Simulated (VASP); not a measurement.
```
MgTe
1.0
    0.00000     3.29472     3.29472
    3.29472     0.00000     3.29472
    3.29472     3.29472     0.00000
Mg Te
1 1
Direct
  0.00000   0.00000   0.00000
  0.25000   0.25000   0.25000
```

The numbers are results of vdW-DF2, VASP's PBE PAW potentials (set 64) (plane waves; VASP), not measurements. Settings: 520 eV cut-off, 6×6×6 Γ-centred mesh, Gaussian smearing of 0.050 eV, potentials Mg Te.

Unless said otherwise, spin-orbit coupling is left out, though it shifts the bands of the heavy elements here.

Question: Estimate the energy per atom (σ→0), band gap (on the k-mesh) with the smallest direct gap where there is one.

Answer: 
The band gap (on the k-mesh) is 2.09 eV, the smallest direct gap (on the k-mesh) comes out as 2.09 eV and the energy per atom (σ→0) is -1.373 eV/atom.

The absolute energy has meaning only against runs of the same code, potentials and settings.

The compound is MgTe in the zinc blende structure, whereas wurtzite is the usual form. It was relaxed first, which changed the volume by +8 %. The start is the result of an earlier pass.
